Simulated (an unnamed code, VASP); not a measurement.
# InSe in two plane-wave programs

Aim: how closely do two programs agree when they are given the same cell, functional and k mesh? Of the first pair: The structure shown is the start of the unnamed-code relaxation below; VASP solves that cell, so the two are compared at the walk's first step.

Main program and level: unnamed code; plane waves, with VASP 6.6.1 beside it; PBE with D3(BJ).

## (1) The structure

The cell holds 4 atoms: 2 In and 2 Se. Its edges and angles: a = 4.090 Å, b = 4.090 Å, c = 37.900 Å, α = 90.0°, β = 90.0°, γ = 120.0°. Vacuum lies along c.

## (2) the unnamed code: relaxation, PBE with D3(BJ)

The unnamed code runs on its default PAW (the set named soft_2) files.

The two programs are compared at the cell with which this relaxation starts, whose forces are those of its first step.

input.yaml

```yaml
crystal:
  lattice:
    - [4.09, 0.0, 0.0]
    - [-2.045, 3.5420439015, 0.0]
    - [0.0, 0.0, 37.9]
  atoms:
    - { symbol: In, position: [0.3333333333, 0.6666666667, 0.5372031662] }
    - { symbol: In, position: [0.3333333333, 0.6666666667, 0.4627968338] }
    - { symbol: Se, position: [0.6666666667, 0.3333333333, 0.5707124011] }
    - { symbol: Se, position: [0.6666666667, 0.3333333333, 0.4292875989] }
  periodic: [true, true, false]
kpoints:
  mp_grid: { grid: [6, 6, 1] }
hamiltonian:
  xc: pbe
  dispersion: d3bj
scf:
  occupations: { method: fermi_dirac, width: 0.02 }
relax:
  f_tol: 0.01
  max_steps: 100
  cell: {}
output:
  write_density: true
  write_potential: true
  elf: true
  volumetric_format: npy
```

Command:

```sh
$ dft run input.yaml --threads 4 --pin off --max-ram 17510MiB --backend cpu --events-out ev --progress --plain --runs-dir out
```

Numbers of over 12 decimals in the logs are rounded to 6 here.

Log:

```text
Engine: dft, aarch64-unknown-linux-gnu
Pseudopotentials: kind: paw
Pseudopotential: In, paw, valence charge 13, recommended cutoff 420 eV (normal), In.paw
Pseudopotential: Se, paw, valence charge 16, recommended cutoff 420 eV (normal), Se.paw
Functional definition: PBE
  parameter kappa = 0.804
  parameter beta = 0.066725
  exchange = pbe_x(kappa = kappa, mu = beta*pi^2/3)
  correlation = pbe_c(beta = beta)
Crystal: 4 atoms, lattice volume = 549.056 Å³
Basis set: ecut = 420 eV, 10675 PW (Γ), exchange–correlation on 60×60×512 points (8 copies of the dense FFT grid, shifted against one another)
Bands: 35, of which v1, the nominal top of the filled ones, is band 29 counted from 1 (28 counted from 0)
Symmetry: 12 space group operations
Space group: P-6m2 (ITA 187), of the structure as read, at distance tolerance 8.2e-5 Å
k-points: 7 of 36 (time reversal used)
Non-local potential: In, projectors of the file, l = 0: 2, l = 1: 2, l = 2: 2, l = 3: 2
Non-local potential: Se, projectors of the file, l = 0: 2, l = 1: 2, l = 2: 3, l = 3: 1
PAW form: soft (Blöchl's): semilocal exchange-correlation on the pseudo side does not see the compensation charge
PAW one-centre angular grid: In, 590 points (default); XC on 64 Gauss nodes
PAW one-centre angular grid: Se, 590 points (default); XC on 64 Gauss nodes
Initial density: superposition of atomic densities (neutral atoms: chi_scale 0, normalization atom), corrected by the library's trained network
Initial wavefunctions: pseudopotential atomic-orbital guess
Functional: x = pbe(κ = 0.804, μ = 0.219515), c = pbe(β = 0.066725)
SCF iter   1: F=—  HF=-22136.791173 eV  |F-HF|=—  |Δ(HF+E_count)|=         —  Δρ=9.88e-4  dr2=1.04e-2  ethr=1.77e-3  ⟨swp⟩=14.1  Hψ=1466  notcnv=0
preconditioner: auto → Resta (q_TF=auto, 1.876 Å⁻¹)  ε∞=1.5  [insulator: Δε(μ)=1.381 eV  Ē_g=13.730 eV  σ=0.020 eV  W_gap=1.00  n_scr=64 (ndim 8)  ℏωp=9.8 eV  f_vac=0.764  D(μ)=0.00/eV (n_scr^D=0)  ε∞_Penn≈1.5  vacuum switching on, ρ_ref=1.4e-2 e/Å³]
SCF iter   2: F=—  HF=-22136.791120 eV  |F-HF|=—  |Δ(HF+E_count)|=   5.30e-5  Δρ=4.41e-4  dr2=4.79e-3  ethr=1.80e-5  ⟨swp⟩=3.9  Hψ=560  notcnv=0  defer=8
SCF iter   3: F=—  HF=-22136.790456 eV  |F-HF|=—  |Δ(HF+E_count)|=   6.64e-4  Δρ=2.37e-4  dr2=4.34e-4  ethr=8.25e-6  ⟨swp⟩=2.9  Hψ=366  notcnv=0  defer=8
SCF iter   4: F=—  HF=-22136.790625 eV  |F-HF|=—  |Δ(HF+E_count)|=   1.69e-4  Δρ=8.27e-5  dr2=3.94e-5  ethr=7.48e-7  ⟨swp⟩=3.1  Hψ=414  notcnv=0  defer=8
SCF iter   5: F=—  HF=-22136.790724 eV  |F-HF|=—  |Δ(HF+E_count)|=   9.87e-5  Δρ=2.05e-5  dr2=2.39e-6  ethr=6.80e-8  ⟨swp⟩=2.6  Hψ=424  notcnv=0  defer=8
SCF iter   6: F=—  HF=-22136.790729 eV  |F-HF|=—  |Δ(HF+E_count)|=   5.48e-6  Δρ=6.09e-6  dr2=2.01e-7  ethr=4.12e-9  ⟨swp⟩=3.7  Hψ=548  notcnv=0  defer=8
SCF iter   7: F=-22136.790730 eV  HF=-22136.790730 eV  |F-HF|=3.49e-8  |Δ(HF+E_count)|=   3.59e-7  Δρ=1.28e-6  dr2=1.01e-8  ethr=1.72e-10  ⟨swp⟩=12.9  Hψ=2037  notcnv=0
SCF 1 converged in 7 iterations: F = -22136.790730 eV  dr2 = 1.01e-8
  greatest PAW one-centre occupation: 1.000 electrons in one spin orbital (limit 2), on the Se atom at site 3 (counted from 0), in its partial waves of l = 2
relax step   1: F+E_penalty+E_count = -22136.79072959 eV  Δ(F+E_penalty+E_count) = +0.000e0 eV  max|allowed force component| = 6.113e-2 eV/Å  Δτ_max = 0.0000 Å  P = -1.094 N/m  Ω = 549.056 Å³  fix = [c, alpha, beta]  reactions: c +0.000 N/m  (7 SCF iters, dr2 threshold 1.00e-7 eV, accepted)
[...]
relax step   4: F+E_penalty+E_count = -22136.80634616 eV  Δ(F+E_penalty+E_count) = -5.680e-4 eV  max|allowed force component| = 1.540e-2 eV/Å  Δτ_max = 0.0047 Å  P = -0.003 N/m  Ω = 533.097 Å³  energy of the carried Pulay correction = +6.299e-4 eV  fix = [c, alpha, beta]  reactions: c +0.000 N/m  (5 SCF iters, dr2 threshold 3.74e-7 eV, accepted)
[...]
relax step   5: F+E_penalty+E_count = -22136.80639119 eV  Δ(F+E_penalty+E_count) = -4.502e-5 eV  max|allowed force component| = 6.509e-4 eV/Å  Δτ_max = 0.0017 Å  P = -0.002 N/m  Ω = 532.685 Å³  energy of the carried Pulay correction = +6.466e-4 eV  fix = [c, alpha, beta]  reactions: c +0.000 N/m  (5 SCF iters, dr2 threshold 1.48e-8 eV, accepted)
[...]
relax step   6: F+E_penalty+E_count = -22136.80573015 eV  Δ(F+E_penalty+E_count) = +6.610e-4 eV  max|allowed force component| = 7.230e-4 eV/Å  Δτ_max = 0.0000 Å  P = -0.002 N/m  Ω = 532.685 Å³  fix = [c, alpha, beta]  reactions: c +0.000 N/m  stress off target by 2.16e-3 N/m on what of the cell is left free  SCF on the basis re-selected at this cell (its energy is not comparable with the rows above)  (7 SCF iters)
basis re-selected at this cell: Δ(F+E_penalty+E_count) = +6.610e-4 eV, ΔP = +0.000 N/m vs the last step (what re-selecting the basis moved, of the pressure what is left beyond the Pulay correction that the steps carried, after the strain that the cell walked since its last selection, with what the two solves' SCF thresholds leave and, on support functions, any second-order correction that the steps lacked; it is no measure of the basis error at this ecutwfc). The dense FFT grid was sized anew with the basis: this SCF ran on 27×27×256 points, the steps before it on 30×30×256, so part of this shift can come from that change (see relax.cell in the input reference). [rest of the remark cut]
SCF converged after 7 iterations
Free energy (F): -22136.805730 eV
Harris-Foulkes:  -22136.805730 eV  (|F-HF|=1.16e-10)
Internal energy: -22136.805730 eV  (E = F + TS)
E sigma→0 (E₀):  -22136.805730 eV
Fermi energy:    -5.159521 eV
--- Per-component energies (eV) ---
  E_band       = -1634.391890
  E_kinetic    = 721.824900
  E_local      = -156954.336650  (includes V_loc(G=0)·N_el)
  E_nonlocal   = -457.054459
  E_hartree    = 77809.179211
  E_xc         = -638.183189
  E_vxc        = -393.742849  (∫ρ·V_xc dr)
  E_paw        = -12132.837941  (= ΣΔE_a)
  E_vpaw       = -169.440073  (= ΣTr[D̂ρ^β])
  E_aug_tail   = -0.001151  (compensation charges beyond the density's cutoff)
  E_ewald      = 69515.488626
  E_disp       = -0.885078  (pairwise vdW)
  E_smearing   = -0.000000  (= −TS)
  E_closure    = -0.000000  (closes the sum)
  Σ components = -22136.805730   (vs F -22136.805730, Δ=0.00e0)
--- Forces (eV/Å), atoms counted from 1 ---
  atom   1  In    -0.00000000    -0.00000000    -0.00072300
  atom   2  In    -0.00000000    -0.00000000     0.00072300
  atom   3  Se    -0.00000000     0.00000000     0.00010529
  atom   4  Se    -0.00000000     0.00000000    -0.00010529
  max |Σ_I F_I| component: 1.39e-17 eV/Å
--- 2D stress c σ (N/m, compression-positive) ---
       -0.002157      -0.000000       0.000000
        0.000000      -0.002157       0.000000
        0.000000       0.000000       0.000000
  P = ½ c Tr σ = -0.0022 N/m
--- Band table (eV; the first three rows and the last of 7) ---
  k-point 0: bands = [... 25 lower, -6.4385, -6.3649, -6.3649, -6.0578, -4.3657, -3.1489, -0.9148 (-0.9148°), -0.9148 (-0.9148°), ... 2 higher]
  k-point 1: bands = [... 25 lower, -7.3831, -6.7435, -6.6357, -5.9893, -3.4513, -2.4830, -1.5791 (-1.5791°), -0.7130 (-0.7130°), ... 2 higher]
  k-point 2: bands = [... 25 lower, -7.6797, -7.2547, -7.0969, -6.3287, -3.4725, -3.3498, -1.4471, -1.1609, ... 2 higher]
  k-point 6: bands = [... 25 lower, -8.7163, -7.7041, -7.2465, -7.0571, -3.4134, -2.8807, -1.9423, -0.9334, ... 2 higher]
  ° read free of the cell's end (the report's vacuum.weakly_bound_levels)
--- Relaxed structure (5 steps of the walk, 5 accepted, 1 SCFs on fresh bases) ---
  F+E_penalty+E_count = -22136.80573015 eV   max|allowed force component| = 7.230e-4 eV/Å   (the final SCF, on the basis selected at the relaxed cell)
  cell:  # Å, volume = 532.6848 Å³
    - [4.028564, 0, 0.0]
    - [-2.014282, 3.488839, 0.0]
    - [0.0, 0.0, 37.9]
  atoms:
    - { symbol: In, position: [0.333333, 0.666667, 0.536870] }
    - { symbol: In, position: [0.333333, 0.666667, 0.463130] }
    - { symbol: Se, position: [0.666667, 0.333333, 0.571020] }
    - { symbol: Se, position: [0.666667, 0.333333, 0.428980] }
```

Wall time 21 s (4 threads of Arm Neoverse V1, shared host); peak memory 0.86 GiB.

Reading the cycles: dr2 is the Hartree energy of the density residual (eV), the measure of convergence; HF is the Harris–Foulkes estimate of the energy, which meets the free energy F at convergence.

## (3) VASP: single point, PBE with D3(BJ), start cell, pair 1

The same cell, functional, mesh and smearing now go to VASP, with its own data sets.

Lines of VASP's logs that name or quote its potential files are left out.

INCAR

```
SYSTEM = InSe
PREC = Accurate
ENCUT = 400
EDIFF = 1E-06
NELM = 120
ISMEAR = -1
SIGMA = 0.02
LREAL = .FALSE.
ALGO = Normal
GGA = PE
IVDW = 12
NBANDS = 25
LORBIT = 11
LWAVE = .FALSE.
LCHARG = .FALSE.
ISIF = 2
LDIPOL = .TRUE.
IDIPOL = 3
DIPOL = 0.5 0.5 0.5
LVHAR = .TRUE.
LASPH = .TRUE.
GGA_COMPAT = .FALSE.
EFERMI = MIDGAP
NELMDL = -8
```

POSCAR

```
InSe
1.0
    4.0900000000      0.0000000000      0.0000000000
   -2.0450000000      3.5420440000      0.0000000000
    0.0000000000      0.0000000000     37.9000000000
In Se
2 2
Direct
    0.3333333804      0.6666667608      0.5372031662
    0.3333333804      0.6666667608      0.4627968338
    0.6666666196      0.3333332392      0.5707124011
    0.6666666196      0.3333332392      0.4292875989
```

KPOINTS

```
Automatic mesh
0
Gamma
6 6 1
0 0 0
```

The projector-augmented-wave data sets are In_d and Se (PBE family, release 64).

Command:

```sh
$ mpirun -np 1 vasp_std
```

Log:

```text
[banner, memory and clock lines left out]
running    1 mpi-ranks, on    1 nodes
 distrk:  each k-point on    1 cores,    1 groups
 distr:  one band on    1 cores,    1 groups

 POSCAR found type information on POSCAR InSe
 POSCAR found :  2 types and       4 ions
 LDA part: xc-table for (Slater+PW92), standard interpolation
 POSCAR, INCAR and KPOINTS ok, starting setup
 FFT: planning ... GRIDC
 FFT: planning ... GRID_SOFT
 FFT: planning ... GRID
 WAVECAR not read
 entering main loop
       N       E                     dE             d eps       ncg     rms          rms(c)
DAV:   1     0.248201338192E+03    0.24820E+03   -0.13202E+04   462   0.920E+02
DAV:   2     0.134826868860E+02   -0.23472E+03   -0.23220E+03   425   0.263E+02
DAV:   3    -0.138116509080E+02   -0.27294E+02   -0.27134E+02   444   0.107E+02
DAV:   4    -0.146611190662E+02   -0.84947E+00   -0.84779E+00   442   0.236E+01
DAV:   5    -0.146928399623E+02   -0.31721E-01   -0.31717E-01   563   0.393E+00
DAV:   6    -0.146933671193E+02   -0.52716E-03   -0.52716E-03   547   0.477E-01
DAV:   7    -0.146933764677E+02   -0.93484E-05   -0.93486E-05   556   0.548E-02
DAV:   8    -0.146933766872E+02   -0.21945E-06   -0.21936E-06   379   0.838E-03    0.610E+00
DAV:   9    -0.142233650784E+02    0.47001E+00   -0.11060E+00   456   0.160E+01    0.379E+00
DAV:  10    -0.142158936510E+02    0.74714E-02   -0.49310E-01   484   0.471E+00    0.884E-01
DAV:  11    -0.142107044015E+02    0.51892E-02   -0.47168E-02   530   0.250E+00    0.526E-01
DAV:  12    -0.142117533279E+02   -0.10489E-02   -0.76117E-03   382   0.458E-01    0.110E-01
DAV:  13    -0.142117933991E+02   -0.40071E-04   -0.39746E-04   539   0.189E-01    0.696E-02
DAV:  14    -0.142119006578E+02   -0.10726E-03   -0.25840E-04   394   0.101E-01    0.165E-02
[...]
DAV:  18    -0.142121007308E+02   -0.90847E-04   -0.77437E-06   332   0.114E-02    0.179E-03
DAV:  19    -0.142121343564E+02   -0.33626E-04   -0.20102E-06   327   0.572E-03    0.112E-03
DAV:  20    -0.142121536294E+02   -0.19273E-04   -0.51142E-07   303   0.269E-03    0.686E-04
DAV:  21    -0.142121639359E+02   -0.10307E-04   -0.17184E-07   305   0.208E-03    0.449E-04
DAV:  22    -0.142121696698E+02   -0.57339E-05   -0.79045E-08   287   0.171E-03    0.190E-04
DAV:  23    -0.142121718058E+02   -0.21360E-05   -0.56936E-08   296   0.102E-03    0.192E-04
DAV:  24    -0.142121731064E+02   -0.13006E-05   -0.26775E-08   255   0.858E-04    0.898E-05
DAV:  25    -0.142121734532E+02   -0.34681E-06   -0.49139E-09   249   0.495E-04
   1 F= -.15068596E+02 E0= -.15068596E+02  d E =-.368620E-15
```

(Part 1 of 2 ends here.)

[Lines on the potential files, build, host, timing and source positions are cut from VASP's logs without a mark.]

[Logs are printed without paths, hosts, clocks, repeated set-up lines and the standing remarks that a program may print on its own settings, such as how far it seeks lower states.]

[Hosts, paths, dates, database ids (printed as entryN), source tags and the programs' standing remarks are cut or masked in the printed files.]

[VASP runs that did not converge can be left out without a line of their own.]
